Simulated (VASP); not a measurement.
Zr2CCl2: single point with PBE+D3(BJ)

Slab: Zr2CCl2, a slab with vacuum.

```xyz
5
Lattice="3.3157 0.0000 0.0000 -1.6579 2.8715 0.0000 0.0000 0.0000 34.0000" Properties=species:S:1:pos:R:3 pbc="T T T"
Zr    0.0000    1.9143   18.3370
Zr    1.6579    0.9572   15.6630
C     0.0000    0.0000   17.0000
Cl    1.6579    0.9572   20.1404
Cl    0.0000    1.9143   13.8596
```

The cell was built by a generator and needn't be a form met in nature.

```json
{
 "Program": "VASP 6.6.1",
 "Task": "single point",
 "Functional": "PBE",
 "Dispersion": "D3(BJ)",
 "Potentials or basis": "VASP PAW PBE potentials, release 64 (Zr_sv, C, Cl)",
 "Cutoff": "520 eV",
 "k mesh": "6 × 6 × 1",
 "Occupations": "gaussian, width 0.1 eV",
 "Spin": "no spin polarisation"
}
```

The largest force is 2.216 eV/Å and the band gap on the k mesh is none (metal or under the smearing width). The dispersion energy per atom is -0.294 eV.

Forces in eV/Å, atoms in the order of the input:
```
Zr   0.000  0.000 -2.216
Zr   0.000  0.000  2.216
C    0.000  0.000  0.000
Cl   0.000  0.000  0.191
Cl   0.000  0.000 -0.191
```

Levels at points of the mesh, in eV from the Fermi level:
```tsv
k point	band 19	band 20	band 21	band 22	band 23	band 24
(0.00, 0.00, 0.00)	-2.14	-2.14	-0.36	0.46	0.46	2.20
(0.50, 0.00, 0.00)	-3.10	-2.31	-2.17	1.34	3.31	3.36
```

Wall time 100 s on 1 thread of Intel(R) Xeon(R) 6975P-C (Granite Rapids), with other jobs on the host, peak memory 0.49 GiB.

Caveat: the k mesh is coarse (spacing up to 0.36 Å⁻¹), so the values aren't converged.
